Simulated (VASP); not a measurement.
Output of a VASP run:

**OUTCAR**
```
 ion  position               nearest neighbor table
   1  0.284  0.284  0.284-   6 2.03   7 2.03   5 2.03   8 2.36   9 2.36  10 2.36   4 3.10   3 3.17
                             3 3.17   3 3.17
   2  0.784  0.784  0.784-  10 2.03   8 2.03   9 2.03   7 2.36   5 2.36   6 2.36   3 3.10   4 3.17
                             4 3.17   4 3.17
   3  0.002  0.002  0.002-   9 2.07   8 2.07  10 2.07   7 2.13   5 2.13   6 2.13   2 3.10   1 3.17
                             1 3.17   1 3.17
   4  0.502  0.502  0.502-   5 2.07   7 2.07   6 2.07   8 2.13   9 2.13  10 2.13   1 3.10   2 3.17
                             2 3.17   2 3.17
   5  0.893  0.213  0.607-   1 2.03   4 2.07   3 2.13   2 2.36
   6  0.607  0.893  0.213-   1 2.03   4 2.07   3 2.13   2 2.36
   7  0.213  0.607  0.893-   1 2.03   4 2.07   3 2.13   2 2.36
   8  0.107  0.713  0.393-   2 2.03   3 2.07   4 2.13   1 2.36
   9  0.713  0.393  0.107-   2 2.03   3 2.07   4 2.13   1 2.36
  10  0.393  0.107  0.713-   2 2.03   3 2.07   4 2.13   1 2.36
  LATTYP: Found a trigonal (rhomboedric) cell.
 ALAT       =     5.6591226623
 COS(alpha) =     0.5529831696
 Subroutine PRICEL returns:
 Original cell was already a primitive cell.
 Subroutine GETGRP returns: Found  6 space group operations
The static configuration has the point symmetry C_3 .
 The point group associated with its full space group is C_3v.
The dynamic configuration has the point symmetry C_3 .
 Subroutine INISYM returns: Found  6 space group operations
 Subroutine IBZKPT returns following result:
 Found      4 irreducible k-points:

 Following reciprocal coordinates:
            Coordinates               Weight
  0.000000  0.000000  0.000000      1.000000
  0.500000  0.000000  0.000000      3.000000
  0.500000  0.500000  0.000000      3.000000
  0.500000  0.500000  0.500000      1.000000
   k-points           NKPTS =      4   k-points in BZ     NKDIM =      4   number of bands    NBANDS=     52
   number of dos      NEDOS =    301   number of ions     NIONS =     10
   total plane-waves  NPLWV =  64000
   dimension x,y,z NGX =    40 NGY =   40 NGZ =   40
   dimension x,y,z NGXF=    80 NGYF=   80 NGZF=   80
   ions per type =               2   2   6
   PREC   = accura    normal or accurate (medium, high low for compatibility)
   ISTART =      0    job   : 0-new  1-cont  2-samecut
   ICHARG =      2    charge: 1-file 2-atom 10-const
   ISPIN  =      1    spin polarized calculation?
   LNONCOLLINEAR =      F non collinear calculations
   LSORBIT =      F    spin-orbit coupling
   INIWAV =      1    electr: 0-lowe 1-rand  2-diag
   ENCUT  =  400.0 eV  29.40 Ry    5.42 a.u.   9.23  9.23  9.23*2*pi/ulx,y,z
   NELM   =    100;   NELMIN=  2; NELMDL= -5     # of ELM steps
   EDIFF  = 0.1E-05   stopping-criterion for ELM
   LREAL  =      F    real-space projection
   NLSPLINE    = F    spline interpolate recip. space projectors
   LMAXMIX     =    4 max onsite mixed and CHGCAR
   VOSKOWN=      0    Vosko Wilk Nusair interpolation
   EDIFFG = 0.1E-04   stopping-criterion for IOM
   NSW    =      0    number of steps for IOM
   NBLOCK =      1;   KBLOCK =      1    inner block; outer block
   IBRION =     -1    ionic relax: 0-MD 1-quasi-New 2-CG
   NFREE  =      0    steps in history (QN), initial steepest desc. (CG)
   ISIF   =      2    stress and relaxation
   ISYM   =      2    0-nonsym 1-usesym 2-fastsym
   TEIN   =    0.0    initial temperature
   TEBEG  =    0.0;   TEEND  =   0.0 temperature during run
   SMASS  =  -3.00    Nose mass-parameter (am)
   PSTRESS=    0.0 pullay stress
   NELECT =      88.0000    total number of electrons
   EFERMI =   0.00;   METHOD = LEGACY
   ISMEAR =    -1;   SIGMA  =   0.02  broadening in eV -4-tet -1-fermi 0-gaus
   IALGO  =     38    algorithm
   LDIAG  =      T    sub-space diagonalisation (order eigenvalues)
   IMIX   =      4    mixing-type and parameters
     AMIX     =   0.40;   BMIX     =  1.00
     AMIX_MAG =   1.60;   BMIX_MAG =  1.00
     AMIN     =   0.10
   GGA     = PE    functional components
   VOSKOWN =     0    Vosko Wilk Nusair interpolation
   LHFCALC =     F    Hartree Fock is set to
   LHFONE  =     F    Hartree Fock one center treatment
   AEXX    =    0.0000 exact exchange contribution
   IVDW    =     0    specifies the selected vdW correction
...
```

File OSZICAR:
```
       N       E                     dE             d eps       ncg     rms          rms(c)
DAV:   1     0.106291631155E+04    0.10629E+04   -0.35432E+04   440   0.222E+03
DAV:   2     0.142505689252E+03   -0.92041E+03   -0.88799E+03   440   0.631E+02
DAV:   3    -0.497953970178E+02   -0.19230E+03   -0.18816E+03   452   0.242E+02
DAV:   4    -0.634223292921E+02   -0.13627E+02   -0.13465E+02   524   0.712E+01
DAV:   5    -0.637824308237E+02   -0.36010E+00   -0.35887E+00   512   0.118E+01    0.200E+01
DAV:   6    -0.540522508076E+02    0.97302E+01   -0.31319E+01   752   0.936E+01    0.942E+00
DAV:   7    -0.548910261312E+02   -0.83878E+00   -0.10373E+01   448   0.166E+01    0.653E+00
DAV:   8    -0.549574518640E+02   -0.66426E-01   -0.29942E+00   640   0.149E+01    0.299E+00
DAV:   9    -0.547280990113E+02    0.22935E+00   -0.93039E-01   680   0.134E+01    0.487E-01
DAV:  10    -0.547388806522E+02   -0.10782E-01   -0.13210E-01   464   0.249E+00    0.178E-01
DAV:  11    -0.547397288022E+02   -0.84815E-03   -0.62754E-03   576   0.102E+00    0.173E-01
DAV:  12    -0.547395327006E+02    0.19610E-03   -0.20871E-03   636   0.555E-01    0.554E-02
DAV:  13    -0.547395571924E+02   -0.24492E-04   -0.30709E-04   544   0.218E-01    0.190E-02
DAV:  14    -0.547395597525E+02   -0.25601E-05   -0.33460E-05   476   0.353E-02    0.609E-03
DAV:  15    -0.547395605331E+02   -0.78062E-06   -0.75291E-06   520   0.446E-02
   1 F= -.54739561E+02 E0= -.54739561E+02  d E =-.183746E-11
```

### OUTCAR
```
------------------------ aborting loop because EDIFF is reached ----------------------------------------
  FORCE on cell =-STRESS in cart. coord.  units (eV):
  Direction    XX          YY          ZZ          XY          YZ          ZX
  --------------------------------------------------------------------------------------
  Total       -4.0492716     -4.0492722     -4.3567913     -0.0000000      0.0000000      0.0000000
  in kB      -55.1811291    -55.1811369    -59.3718295     -0.0000000      0.0000000      0.0000000
  external PRESSURE =     -56.5780318 kB  Pullay stress =       0.0000000 kB
  volume of cell :      117.57
      direct lattice vectors                 reciprocal lattice vectors
     2.675445000  1.544669000  4.741483000     0.186884799  0.107897981  0.070301493
    -2.675445000  1.544669000  4.741483000    -0.186884799  0.107897981  0.070301493
     0.000000000 -3.089338000  4.741483000     0.000000000 -0.215795962  0.070301493
  FREE ENERGIE OF THE ION-ELECTRON SYSTEM (eV)
  ---------------------------------------------------
  free  energy   TOTEN  =       -54.7395605331 eV

  energy  without entropy=      -54.7395605331  energy(sigma->0) =      -54.73956053
```
(Selected blocks of OUTCAR.)

POSCAR:
```
ZnSnO3
1
    2.6754450000     1.5446690000     4.7414830000
   -2.6754450000     1.5446690000     4.7414830000
    0.0000000000    -3.0893380000     4.7414830000
Zn Sn O
2 2 6
Direct
  0.2840700000   0.2840700000   0.2840700000
  0.7840700000   0.7840700000   0.7840700000
  0.0018400000   0.0018400000   0.0018400000
  0.5018400000   0.5018400000   0.5018400000
  0.8927700000   0.2128100000   0.6071000000
  0.6071000000   0.8927700000   0.2128100000
  0.2128100000   0.6071000000   0.8927700000
  0.1071000000   0.7128100000   0.3927700000
  0.7128100000   0.3927700000   0.1071000000
  0.3927700000   0.1071000000   0.7128100000
```

**Question.** Reconstruct the remaining input files.

**Answer.** This is not unique; one that fits is the input of the run itself, PBE GGA, plane waves, VASP's PBE PAW potentials (set 64).

KPOINTS:
```
Automatic mesh
0
Gamma
2 2 2
0 0 0
```

### INCAR
```
! general
SYSTEM =ZnSnO3
PREC   =Accurate
ENCUT  =400
LREAL  =.False.
LASPH  =.True.

! electronic loop
EDIFF  =1E-6   ! SCF stop (eV)
NELM   =100   ! most electronic steps
ALGO   =Normal   ! blocked Davidson
LMAXMIX=4

! smearing
ISMEAR =-1   ! Fermi-Dirac
SIGMA  =0.02   ! width (eV)

! functional
GGA    =PE

! ions
ISIF   =2

! output
LWAVE  =.False.
LCHARG =.False.
```

POTCAR, in this order: Zn Sn_d O (PBE.64 set). Program: vasp_std.

At this cut-off the stress carries a Pulay error, which pulls relaxed volumes low.

The structure comes from a computed database's ZnSnO3 entry; how it stands against other phases isn't given here. The cell was not relaxed at this level. The k-mesh is coarse (spacing up to 0.71 per Å, 2π included), so the numbers may not be converged in it. The run is one of a series of settings (KPOINTS 2×2×2 Γ-centred mesh against the base run), some of them coarse on purpose.
